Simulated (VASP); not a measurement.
```
CELL_PARAMETERS angstrom
      1.43113     0.82626     5.15642
     -1.43113     0.82626     5.15642
      0.00000    -1.65252     5.15642
ATOMIC_POSITIONS crystal
  Li 0.17209 0.17209 0.17209
  Ti 0.99867 0.99867 0.99867
  O  0.40838 0.40838 0.40838
  O  0.58753 0.58753 0.58753
```

Calculation: PBEsol GGA, VASP's PBE PAW potentials (set 64) (plane waves; VASP 6.6.1). Settings: 520 eV cut-off, 14×14×14 Γ-centred mesh, tetrahedra with Blöchl corrections, potentials Li_sv Ti_sv O.

The run is not spin-polarised, though Ti is formally Ti³⁺ (d¹); a magnetic state, which could change the gradients, was not tried. The cores are frozen, which limits the accuracy of field gradients.

Problem. Give the principal components of the electric field gradient (V/Å²) and the asymmetry η at each nucleus.

Solution. 
```tsv
atom	Vxx	Vyy	Vzz	η
Li1	0.0	0.0	-0.1	-
Ti2	6.4	6.4	-12.8	0.00
O3	-1.2	-1.2	2.4	0.00
O4	1.2	1.2	-2.5	0.00
```

The structure comes from a computed database's LiTiO2 entry (R3m); how it stands against other phases isn't given here. It was relaxed first, which changed the volume by -5 %.
